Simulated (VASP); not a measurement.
# Hf2Se3S3 (Pmmm) in VASP: single point with r2SCAN+rVV10

Aim: the single point of Hf2Se3S3 with r2SCAN+rVV10.

Program: VASP 6.6.1. These are calculated values, not measurements. Logs are shortened: lines on timing, memory, paths and dates and some standing lists are left out, and cuts for length are marked.

## Step 1: The cell of the first run

It takes space group Pmmm (No. 47, orthorhombic). Conventional cell: a = 3.530 Å, b = 3.733 Å, c = 12.563 Å, α = 90.00°, β = 90.00°, γ = 90.00°. Within 3.8 Å of Hf (site symmetry mm2) lie 6 S at 2.69 to 2.80 Å and 2 Se at 2.86 Å and 4 Hf at 3.53 to 3.73 Å. Within 3.9 Å of Se (site symmetry mmm) lie 8 Se at 2.57 to 3.73 Å and 4 S at 3.81 Å. Se (site symmetry mmm) has 8 S at 2.57 to 3.45 Å and 4 Hf at 2.86 Å and 4 Se at 3.53 to 3.73 Å within 3.8 Å. Within 3.8 Å of Se (site symmetry mmm) lie 8 Se at 2.57 to 3.73 Å and 4 S at 3.76 Å. Within 3.9 Å of S (site symmetry mm2) lie 4 Hf at 2.69 Å and 6 Se at 3.45 to 3.81 Å and 6 S at 3.50 to 3.73 Å. Within 3.8 Å of S (site symmetry mmm) lie 4 Se at 2.57 Å and 4 Hf at 2.80 Å and 8 S at 3.50 to 3.73 Å.

## Step 2: Single point, r2SCAN+rVV10

Contents of POSCAR:

```
Hf2Se3S3
1.0
    3.7330702305      0.0000000000      0.0000000000
    0.0000000000      3.5301101217      0.0000000000
    0.0000000000      0.0000000000     12.5628088286
Hf Se S
2 3 3
Direct
    0.0000000000      0.0000000000      0.3273157306
    0.0000000000      0.0000000000      0.6726842694
    0.0000000000      0.5000000000      0.0000000000
    0.5000000000      0.0000000000      0.5000000000
    0.5000000000      0.0000000000      0.0000000000
    0.5000000000      0.5000000000      0.2642641866
    0.5000000000      0.5000000000      0.7357358134
    0.0000000000      0.5000000000      0.5000000000
```

Contents of INCAR.step1:

```
  ALGO = Normal
  EDIFF = 1E-5
  ENCUT = 550
  GGA = PE
  GGA_COMPAT = False
  ISMEAR = -1
  LASPH = True
  LCHARG = False
  LREAL = False
  LWAVE = True
  NBANDS = 38
  NELM = 120
  PREC = Accurate
  SIGMA = 0.03
```

Contents of INCAR.step2:

```
  ALGO = Normal
  BPARAM = 11.95
  CPARAM = 0.0093
  EDIFF = 1E-6
  ENCUT = 550
  GGA_COMPAT = False
  ISIF = 2
  ISMEAR = -1
  ISTART = 1
  IVDW_NL = 2
  LASPH = True
  LCHARG = True
  LELF = True
  LMIXTAU = True
  LREAL = False
  LUSE_VDW = True
  LVHAR = True
  LWAVE = False
  METAGGA = R2SCAN
  NBANDS = 38
  NELM = 120
  PREC = Accurate
  SIGMA = 0.03
```

Contents of KPOINTS:

```
k-points
0
Gamma
  8 8 2
```

Potentials or basis: VASP PAW PBE potentials, release 64 (Hf_pv, Se, S).

Started as:

```
$ cat potpaw_PBE.64/Hf_pv/POTCAR potpaw_PBE.64/Se/POTCAR potpaw_PBE.64/S/POTCAR > POTCAR
$ cp INCAR.step1 INCAR
$ mpirun -np 1 vasp_std > vasp.out
$ cp INCAR.step2 INCAR
$ mpirun -np 1 vasp_std > vasp.out
```

OUTCAR:

```text
BPARAM = 11.95
   EDIFF = 1E-6
   ENCUT = 550
   ISIF = 2
   ISMEAR = -1
   ISTART = 1
   IVDW_NL = 2
   LASPH = True
   LREAL = False
   METAGGA = R2SCAN
   NELM = 120
   PREC = Accurate

 ion  position               nearest neighbor table
   1  0.000  0.000  0.327-   6 2.69   6 2.69   6 2.69   6 2.69   8 2.80   8 2.80   4 2.86   4 2.86

   2  0.000  0.000  0.673-   7 2.69   7 2.69   7 2.69   7 2.69   8 2.80   8 2.80   4 2.86   4 2.86

   3  0.000  0.500  0.000-   5 2.57   5 2.57   5 2.57   5 2.57
   4  0.500  0.000  0.500-   8 2.57   8 2.57   8 2.57   8 2.57   1 2.86   2 2.86   1 2.86   2 2.86

   5  0.500  0.000  0.000-   3 2.57   3 2.57   3 2.57   3 2.57
   6  0.500  0.500  0.264-   1 2.69   1 2.69   1 2.69   1 2.69
   7  0.500  0.500  0.736-   2 2.69   2 2.69   2 2.69   2 2.69
   8  0.000  0.500  0.500-   4 2.57   4 2.57   4 2.57   4 2.57   2 2.80   2 2.80   1 2.80   1 2.80

  LATTYP: Found a simple orthorhombic cell.
 ALAT       =     3.5301101217
 B/A-ratio  =     1.0574939880
 C/A-ratio  =     3.5587583377

  Lattice vectors:

 A1 = (   0.0000000000,  -3.5301101217,   0.0000000000)
 A2 = (   3.7330702305,   0.0000000000,   0.0000000000)
 A3 = (   0.0000000000,   0.0000000000,  12.5628088286)

Analysis of symmetry for initial positions (statically):
=====================================================================
 Subroutine PRICEL returns:
 Original cell was already a primitive cell.

 Routine SETGRP: Setting up the symmetry group for a
 simple orthorhombic supercell.

 Subroutine GETGRP returns: Found  8 space group operations
 (whereof  8 operations were pure point group operations)
 out of a pool of  8 trial point group operations.

The static configuration has the point symmetry D_2h.

Analysis of symmetry for dynamics (positions and initial velocities):
=====================================================================
 Subroutine PRICEL returns:
 Original cell was already a primitive cell.

 Routine SETGRP: Setting up the symmetry group for a
 simple orthorhombic supercell.

 Subroutine GETGRP returns: Found  8 space group operations
 (whereof  8 operations were pure point group operations)
 out of a pool of  8 trial point group operations.

The dynamic configuration has the point symmetry D_2h.

 Subroutine INISYM returns: Found  8 space group operations
 (whereof  8 operations are pure point group operations),
 and found     1 'primitive' translations

----------------------------------------------------------------------------------------

                                     Primitive cell

  volume of cell :     165.5546

  direct lattice vectors                    reciprocal lattice vectors
     3.733070231  0.000000000  0.000000000     0.267876021  0.000000000  0.000000000
     0.000000000  3.530110122  0.000000000     0.000000000  0.283277282  0.000000000
     0.000000000  0.000000000 12.562808829     0.000000000  0.000000000  0.079600033

  length of vectors
     3.733070231  3.530110122 12.562808829     0.267876021  0.283277282  0.079600033

  position of ions in fractional coordinates (direct lattice)
     0.000000000  0.000000000  0.327315731
     0.000000000  0.000000000  0.672684269
     0.000000000  0.500000000  0.000000000
     0.500000000  0.000000000  0.500000000
     0.500000000  0.000000000  0.000000000
     0.500000000  0.500000000  0.264264187
     0.500000000  0.500000000  0.735735813
     0.000000000  0.500000000  0.500000000

  ion indices of the primitive-cell ions
   primitive index   ion index
                 1           1
                 2           2
                 3           3
                 4           4
                 5           5
                 6           6
                 7           7
                 8           8

----------------------------------------------------------------------------------------

 KPOINTS: k-points

Automatic generation of k-mesh.
 Grid dimensions read from file:
 generate k-points for:    8    8    2

 Generating k-lattice:

  Cartesian coordinates                     Fractional coordinates (reciprocal lattice)
     0.033484503  0.000000000  0.000000000     0.125000000  0.000000000  0.000000000
     0.000000000  0.035409660  0.000000000     0.000000000  0.125000000  0.000000000
     0.000000000  0.000000000  0.039800017     0.000000000  0.000000000  0.500000000

  Length of vectors
     0.033484503  0.035409660  0.039800017

  Shift w.r.t. Gamma in fractional coordinates (k-lattice)
     0.000000000  0.000000000  0.000000000

 Subroutine IBZKPT returns following result:
 ===========================================

 Found     50 irreducible k-points:

 Following reciprocal coordinates:
            Coordinates               Weight
  0.000000  0.000000  0.000000      1.000000
  0.125000  0.000000  0.000000      2.000000
  0.250000  0.000000  0.000000      2.000000
  0.375000  0.000000  0.000000      2.000000
  0.500000  0.000000  0.000000      1.000000
  0.000000  0.125000  0.000000      2.000000
[... 16 lines left out ...]
  0.250000  0.500000  0.000000      2.000000
  0.375000  0.500000  0.000000      2.000000
 [... further k-points ...]
   k-points           NKPTS =     50   k-points in BZ     NKDIM =     50   number of bands    NBANDS=     38
   number of dos      NEDOS =    301   number of ions     NIONS =      8
   total plane-waves  NPLWV =  80640
   dimension x,y,z NGX =    30 NGY =   28 NGZ =   96
   dimension x,y,z NGXF=    60 NGYF=   56 NGZF=  192
   ions per type =               2   3   3
   NGX,Y,Z   is equivalent  to a cutoff of  13.36, 13.19, 12.70 a.u.
   NGXF,Y,Z  is equivalent  to a cutoff of  26.72, 26.37, 25.41 a.u.
 SYSTEM =  unknown system
   PREC   = accura    normal or accurate (medium, high low for compatibility)
   ISTART =      1    job   : 0-new  1-cont  2-samecut
   ICHARG =      0    charge: 1-file 2-atom 10-const
   ISPIN  =      1    spin polarized calculation?
   LNONCOLLINEAR =      F non collinear calculations
   LSORBIT =      F    spin-orbit coupling
   LASPH  =      T    aspherical Exc in radial PAW
   ENCUT  =  550.0 eV  40.42 Ry    6.36 a.u.   7.14  6.75 24.02*2*pi/ulx,y,z
   NELM   =    120;   NELMIN=  2; NELMDL=  0     # of ELM steps
   EDIFF  = 0.1E-05   stopping-criterion for ELM
   LREAL  =      F    real-space projection
   EDIFFG = 0.1E-04   stopping-criterion for IOM
   NSW    =      0    number of steps for IOM
   IBRION =     -1    ionic relax: 0-MD 1-quasi-New 2-CG
   NFREE  =      0    steps in history (QN), initial steepest desc. (CG)
   ISIF   =      2    stress and relaxation
   ISYM   =      2    0-nonsym 1-usesym 2-fastsym
   POTIM  = 0.5000    time-step for ionic-motion
   TEBEG  =    0.0;   TEEND  =   0.0 temperature during run
   PSTRESS=    0.0 pullay stress
   NELECT =      56.0000    total number of electrons
   NUPDOWN=      -1.0000    fix difference up-down
   EMIN   =  10.00;   EMAX   =-10.00  energy-range for DOS
   EFERMI =   0.00;   METHOD = LEGACY
   ISMEAR =    -1;   SIGMA  =   0.03  broadening in eV -4-tet -1-fermi 0-gaus
   EFERMI_NEDOS =   21; number of points for ismear=-14 and -15
   IALGO  =     38    algorithm
   IMIX   =      4    mixing-type and parameters
     AMIX     =   0.40;   BMIX     =  1.00
     AMIX_MAG =   1.60;   BMIX_MAG =  1.00
  volume/ion in A,a.u.               =      20.69       139.65
  Fermi-wavevector in a.u.,A,eV,Ry     =   1.140662  2.155539 17.702685  1.301111
  Thomas-Fermi vector in A             =   2.277364
   LORBIT       =      0    0 simple, 1 ext, 2 COOP (PROOUT), +10 PAW based schemes
   METAGGA = R2SCAN    functional components
   LHFCALC =     F    Hartree Fock is set to
   AEXX    =    0.0000 exact exchange contribution
   IVDW_NL    =     2    kernel type
   BPARAM     =11.9500
   IVDW    =     0    specifies the selected vdW correction
   LEPSILON=     F    determine dielectric tensor
   LRPA    =     F    only Hartree local field effects (RPA)
 non-spin polarized calculation
  energy-cutoff  :      550.00
  volume of cell :      165.55
 maximum number of plane-waves:      4884
 NGX is ok and might be reduce to    30
   NGX = 15   NGY = 13   NGZ = 49

 number of electron      55.9999995 magnetization

 Free energy of the ion-electron system (eV)
  ---------------------------------------------------
  ext. energy  EPLUGINS =         0.00000000
  ---------------------------------------------------
  free energy    TOTEN  =      -160.41116040 eV

  energy without entropy =     -160.39414328  energy(sigma->0) =     -160.40265184

 E-fermi :   5.8825     XC(G=0): -10.8516

 val. band max:        5.8765411806   @ k =   0.2500   0.1250   0.5000
 cond. band min:       5.8829949823   @ k =   0.3750   0.0000   0.5000
 fundamental gap:      0.0064538016
 Fermi energy:         5.8825189529

 k-point     1 :       0.0000    0.0000    0.0000
  band No.  band energies     occupation
      1     -28.0531      2.00000
      2     -28.0350      2.00000
      3     -27.9673      2.00000
      4     -27.9657      2.00000
      5     -27.8869      2.00000
      6     -27.8857      2.00000
[... 30 lines left out ...]
     37       8.1999      0.00000
     38       9.0372      0.00000

 k-point     2 :       0.1250    0.0000    0.0000
  band No.  band energies     occupation
      1     -28.0511      2.00000
      2     -28.0333      2.00000
      3     -27.9820      2.00000
      4     -27.9802      2.00000
      5     -27.8855      2.00000
      6     -27.8844      2.00000
[... 30 lines left out ...]
     37       8.0588      0.00000
     38       9.2898      0.00000
[... 859 lines left out ...]
     37       9.3895      0.00000
     38       9.3954      0.00000

 k-point    24 :       0.3750    0.5000    0.0000
  band No.  band energies     occupation
      1     -28.0350      2.00000
      2     -28.0322      2.00000
      3     -28.0256      2.00000
      4     -28.0230      2.00000
      5     -28.0215      2.00000
      6     -28.0086      2.00000
[... 30 lines left out ...]
     37       9.2869      0.00000
     38       9.7802      0.00000

 [... further k-points ...]

------------------------ aborting loop because EDIFF is reached ----------------------------------------

  FORCE on cell =-STRESS in cart. coord.  units (eV):
  Direction    XX          YY          ZZ          XY          YZ          ZX
  --------------------------------------------------------------------------------------
  -------------------------------------------------------------------------------------
  Total       -1.0341663      0.2921973     -0.4991395     -0.0000000      0.0000000      0.0000000
  in kB      -10.0082876      2.8277796     -4.8304916     -0.0000000      0.0000000      0.0000000
  external PRESSURE =      -4.0036665 kB  Pullay stress =       0.0000000 kB

 VOLUME and BASIS-vectors are now :
 -----------------------------------------------------------------------------
  energy-cutoff  :      550.00
  volume of cell :      165.55
      direct lattice vectors                 reciprocal lattice vectors
     3.733070231  0.000000000  0.000000000     0.267876021  0.000000000  0.000000000
     0.000000000  3.530110122  0.000000000     0.000000000  0.283277282  0.000000000
     0.000000000  0.000000000 12.562808829     0.000000000  0.000000000  0.079600033

 POSITION                                       TOTAL-FORCE (eV/Angst)
 -----------------------------------------------------------------------------------
      0.00000      0.00000      4.11200        -0.000000      0.000000      0.110117
      0.00000      0.00000      8.45080        -0.000000      0.000000     -0.110117
      0.00000      1.76506      0.00000        -0.000000      0.000000      0.000000
      1.86654      0.00000      6.28140        -0.000000      0.000000      0.000000
      1.86654      0.00000      0.00000        -0.000000      0.000000      0.000000
      1.86654      1.76506      3.31990        -0.000000      0.000000     -0.061697
      1.86654      1.76506      9.24291         0.000000     -0.000000      0.061697
      0.00000      1.76506      6.28140        -0.000000      0.000000      0.000000
 -----------------------------------------------------------------------------------
    total drift:                                0.000000     -0.000000     -0.000000

  FREE ENERGIE OF THE ION-ELECTRON SYSTEM (eV)
  ---------------------------------------------------
  free  energy   TOTEN  =      -160.4111603958 eV

  energy  without entropy=     -160.3941432814  energy(sigma->0) =     -160.40265184
```

Wall time 50 min (1 thread of Intel Xeon 8259CL, shared host); peak memory 0.8 GiB.

What came out:

* Free energy: -160.4112 eV
* Pressure: -0.4 GPa
* Largest force: 0.110 eV/Å
* Band gap on the k mesh: zero (bands 28 and 29 overlap by 2.57 eV)

Forces on the atoms (eV/Å):
```
Hf   0.000  0.000  0.110
Hf   0.000  0.000 -0.110
Se   0.000  0.000  0.000
Se   0.000  0.000  0.000
Se   0.000  0.000  0.000
S    0.000  0.000 -0.062
S    0.000  0.000  0.062
S    0.000  0.000  0.000
```

Caveat: the PAW data sets were made with another functional, which shifts forces and pressure a little; spin-orbit coupling is left out, which moves the levels of the heavy elements.
